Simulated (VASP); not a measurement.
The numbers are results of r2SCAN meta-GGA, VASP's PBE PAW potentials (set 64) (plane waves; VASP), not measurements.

A VASP calculation is set up with these files.

**KPOINTS**
```
Automatic mesh
0
Gamma
13 13 13
0 0 0
```

**POSCAR**
```
NbC
1
    0.0000000000     2.2350000000     2.2350000000
    2.2350000000     0.0000000000     2.2350000000
    2.2350000000     2.2350000000     0.0000000000
Nb C
1 1
Direct
  0.0000000000   0.0000000000   0.0000000000
  0.5000000000   0.5000000000   0.5000000000
```

INCAR:
```
SYSTEM  =  NbC
PREC  =  Accurate; ENCUT  =  520; LREAL  =  .False.
LASPH  =  .True.
EDIFF  =  1E-6; NELM  =  100; ALGO  =  Normal
LMAXMIX  =  4; LMIXTAU  =  .True.
ISMEAR  =  1; SIGMA  =  0.1
METAGGA  =  R2SCAN
IBRION  =  2; NSW  =  60; ISIF  =  3
EDIFFG  =  -0.01
LWAVE  =  .False.; LCHARG  =  .False.
```

POTCAR, in this order: Nb_sv C (PBE.64 set). Program: vasp_std.

Output of the run:

File OUTCAR:
```
 ion  position               nearest neighbor table
   1  0.000  0.000  0.000-   2 2.23   2 2.23   2 2.23   2 2.23   2 2.23   2 2.23
   2  0.500  0.500  0.500-   1 2.23   1 2.23   1 2.23   1 2.23   1 2.23   1 2.23
  LATTYP: Found a face centered cubic cell.
 ALAT       =     4.4700000000
 Subroutine PRICEL returns:
 Original cell was already a primitive cell.
 Subroutine GETGRP returns: Found 48 space group operations
The static configuration has the point symmetry O_h .
The dynamic configuration has the point symmetry O_h .
 Subroutine INISYM returns: Found 48 space group operations
 Subroutine IBZKPT returns following result:
 Found     84 irreducible k-points:

 Following reciprocal coordinates:
            Coordinates               Weight
  0.000000  0.000000  0.000000      1.000000
  0.076923  0.000000  0.000000      8.000000
  0.153846  0.000000  0.000000      8.000000
  0.230769  0.000000  0.000000      8.000000
  0.307692  0.000000  0.000000      8.000000
  0.384615  0.000000  0.000000      8.000000
  0.461538  0.000000  0.000000      8.000000
  0.076923  0.076923  0.000000      6.000000
  0.153846  0.076923  0.000000     24.000000
  0.230769  0.076923  0.000000     24.000000
  0.307692  0.076923  0.000000     24.000000
  0.384615  0.076923  0.000000     24.000000
  0.461538  0.076923  0.000000     24.000000
 -0.461538  0.076923  0.000000     24.000000
 -0.384615  0.076923  0.000000     24.000000
 -0.307692  0.076923  0.000000     24.000000
 -0.230769  0.076923  0.000000     24.000000
 -0.153846  0.076923  0.000000     24.000000
 -0.076923  0.076923  0.000000     12.000000
  0.153846  0.153846  0.000000      6.000000
  0.230769  0.153846  0.000000     24.000000
  0.307692  0.153846  0.000000     24.000000
  0.384615  0.153846  0.000000     24.000000
  0.461538  0.153846  0.000000     24.000000
...
```

### OSZICAR
```
       N       E                     dE             d eps       ncg     rms          rms(c)
DAV:   1     0.136452203942E+03    0.13645E+03   -0.94796E+03  2024   0.145E+03
DAV:   2    -0.356059782443E+02   -0.17206E+03   -0.16476E+03  2288   0.517E+02
DAV:   3    -0.454600724900E+02   -0.98541E+01   -0.92618E+01  3020   0.976E+01
DAV:   4    -0.460437085068E+02   -0.58364E+00   -0.57485E+00  3060   0.236E+01
DAV:   5    -0.460709471575E+02   -0.27239E-01   -0.27250E-01  3284   0.411E+00    0.144E+01
DAV:   6    -0.353556892198E+02    0.10715E+02   -0.15002E+01  3232   0.477E+01    0.320E+00
DAV:   7    -0.360072990602E+02   -0.65161E+00   -0.54900E-01  2636   0.102E+01    0.153E+00
DAV:   8    -0.359179137542E+02    0.89385E-01   -0.28417E-01  2536   0.665E+00    0.998E-01
DAV:   9    -0.360583234979E+02   -0.14041E+00   -0.18758E-01  2196   0.462E+00    0.304E-01
DAV:  10    -0.360744937726E+02   -0.16170E-01   -0.20821E-02  2452   0.153E+00    0.238E-01
DAV:  11    -0.360747586538E+02   -0.26488E-03   -0.11968E-03  3120   0.324E-01    0.205E-01
DAV:  12    -0.360728091351E+02    0.19495E-02   -0.24524E-03  2220   0.584E-01    0.439E-02
DAV:  13    -0.360746308032E+02   -0.18217E-02   -0.72562E-04  2124   0.298E-01    0.273E-02
DAV:  14    -0.360747490367E+02   -0.11823E-03   -0.65301E-05  2504   0.966E-02    0.185E-02
DAV:  15    -0.360748089531E+02   -0.59916E-04   -0.31005E-05  2256   0.614E-02    0.156E-02
DAV:  16    -0.360748027371E+02    0.62160E-05   -0.10921E-05  3204   0.360E-02    0.592E-03
DAV:  17    -0.360748062219E+02   -0.34848E-05   -0.19565E-06  1320   0.176E-02    0.212E-03
DAV:  18    -0.360748052293E+02    0.99263E-06   -0.45590E-07  1204   0.106E-02
   1 F= -.36074805E+02 E0= -.36074750E+02  d E =-.360748E+02
       N       E                     dE             d eps       ncg     rms          rms(c)
DAV:   1    -0.361241355922E+02   -0.49329E-01   -0.22200E+00  2140   0.245E+01    0.190E+00
DAV:   2    -0.360750347195E+02    0.49101E-01   -0.20541E-01  2608   0.672E+00    0.745E-01
DAV:   3    -0.360690207909E+02    0.60139E-02   -0.40392E-02  3432   0.235E+00    0.248E-01
DAV:   4    -0.360679713383E+02    0.10495E-02   -0.82485E-03  2548   0.840E-01    0.135E-01
DAV:   5    -0.360699908000E+02   -0.20195E-02   -0.40430E-03  3376   0.638E-01    0.137E-01
DAV:   6    -0.360703782077E+02   -0.38741E-03   -0.13650E-03  3696   0.355E-01    0.751E-02
DAV:   7    -0.360704776685E+02   -0.99461E-04   -0.71411E-04  3100   0.235E-01    0.256E-02
DAV:   8    -0.360704607224E+02    0.16946E-04   -0.92342E-05  2488   0.142E-01    0.165E-02
DAV:   9    -0.360704854522E+02   -0.24730E-04   -0.14270E-05  2300   0.507E-02    0.285E-03
DAV:  10    -0.360704835595E+02    0.18927E-05   -0.92086E-07  1336   0.122E-02    0.182E-03
DAV:  11    -0.360704846244E+02   -0.10649E-05   -0.22810E-07  1152   0.855E-03    0.215E-03
DAV:  12    -0.360704843075E+02    0.31691E-06   -0.11800E-07  1116   0.475E-03
   2 F= -.36070484E+02 E0= -.36070418E+02  d E =0.432092E-02
       N       E                     dE             d eps       ncg     rms          rms(c)
DAV:   1    -0.361018237079E+02   -0.31339E-01   -0.10473E+00  2124   0.168E+01    0.136E+00
DAV:   2    -0.360780270343E+02    0.23797E-01   -0.90675E-02  2488   0.455E+00    0.501E-01
DAV:   3    -0.360750890418E+02    0.29380E-02   -0.20143E-02  3420   0.167E+00    0.189E-01
DAV:   4    -0.360746784712E+02    0.41057E-03   -0.44845E-03  2584   0.614E-01    0.977E-02
DAV:   5    -0.360756905594E+02   -0.10121E-02   -0.19315E-03  3392   0.467E-01    0.981E-02
DAV:   6    -0.360759538603E+02   -0.26330E-03   -0.66758E-04  3656   0.255E-01    0.500E-02
DAV:   7    -0.360759529238E+02    0.93654E-06   -0.31766E-04  3156   0.158E-01    0.172E-02
DAV:   8    -0.360759684865E+02   -0.15563E-04   -0.35300E-05  2524   0.894E-02    0.107E-02
DAV:   9    -0.360759678872E+02    0.59932E-06   -0.66479E-06  2224   0.364E-02
   3 F= -.36075968E+02 E0= -.36075908E+02  d E =-.116266E-02
```

**OUTCAR**
```
------------------------ aborting loop because EDIFF is reached ----------------------------------------
  FORCE on cell =-STRESS in cart. coord.  units (eV):
  Direction    XX          YY          ZZ          XY          YZ          ZX
  --------------------------------------------------------------------------------------
  Total       -0.0011145     -0.0011145     -0.0011145      0.0000000     -0.0000000      0.0000000
  in kB       -0.0793897     -0.0793897     -0.0793897      0.0000000     -0.0000000      0.0000000
  external PRESSURE =      -0.0793897 kB  Pullay stress =       0.0000000 kB
  volume of cell :       22.49
      direct lattice vectors                 reciprocal lattice vectors
     0.000000000  2.240459115  2.240459115    -0.223168545  0.223168545  0.223168545
     2.240459115  0.000000000  2.240459115     0.223168545 -0.223168545  0.223168545
     2.240459115  2.240459115 -0.000000000     0.223168545  0.223168545 -0.223168545
 POSITION                                       TOTAL-FORCE (eV/Angst)
 -----------------------------------------------------------------------------------
      0.00000      0.00000      0.00000         0.000000      0.000000     -0.000000
      2.24046      2.24046      2.24046         0.000000      0.000000      0.000000
 -----------------------------------------------------------------------------------
    total drift:                                0.000000     -0.000000     -0.000000
  FREE ENERGIE OF THE ION-ELECTRON SYSTEM (eV)
  ---------------------------------------------------
  free  energy   TOTEN  =       -36.0759678872 eV

  energy  without entropy=      -36.0757893365  energy(sigma->0) =      -36.07590837

 reached required accuracy - stopping structural energy minimisation
```
(Selected blocks of OUTCAR.)

**CONTCAR**
```
NbC
   1.00000000000000
     0.0000000000000000    2.2404591153158564    2.2404591153158564
     2.2404591153158564    0.0000000000000000    2.2404591153158564
     2.2404591153158564    2.2404591153158564   -0.0000000000000000
  Nb              C
     1     1
Direct
     0.0000000000000000    0.0000000000000000    0.0000000000000000
     0.5000000000000000    0.5000000000000000    0.5000000000000000
```

The compound is NbC in the rock salt structure. This run relaxes it. Symmetry was kept, so distortions that lower it aren't found. The electron count is odd and the run is not spin-polarised, which forces a metal.
